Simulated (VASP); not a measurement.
Input:

```
CuScS2
1.0
    3.73776     0.00000     0.00000
   -1.86888     3.23699     0.00000
    0.00000     0.00000     5.98763
Sc Cu S
1 1 2
Cartesian
  0.00000   0.00000   0.01489
  0.00000   2.15800   2.39963
  1.86888   1.07900   1.56740
  0.00000   2.15800   4.65698
```

Method: r2SCAN meta-GGA, VASP's PBE PAW potentials (set 64) (plane waves; VASP). Settings: 400 eV cut-off, 8×8×4 Γ-centred mesh, tetrahedra with Blöchl corrections, potentials Sc_sv Cu S.

Question: Predict the energy per atom (σ→0), band gap (over mesh and band path) with the smallest direct gap where there is one.

Answer: 
```json
{
  "band gap (over mesh and band path)": "1.11 eV",
  "smallest direct gap (over mesh and band path)": "1.76 eV",
  "energy per atom (σ→0)": "-11.049 eV/atom"
}
```

Total energies compare only between runs with the same potentials, cut-off and functional.

The structure comes from a computed database's ScCuS2 entry (P3m1); how it stands against other phases isn't given here. It was relaxed first.
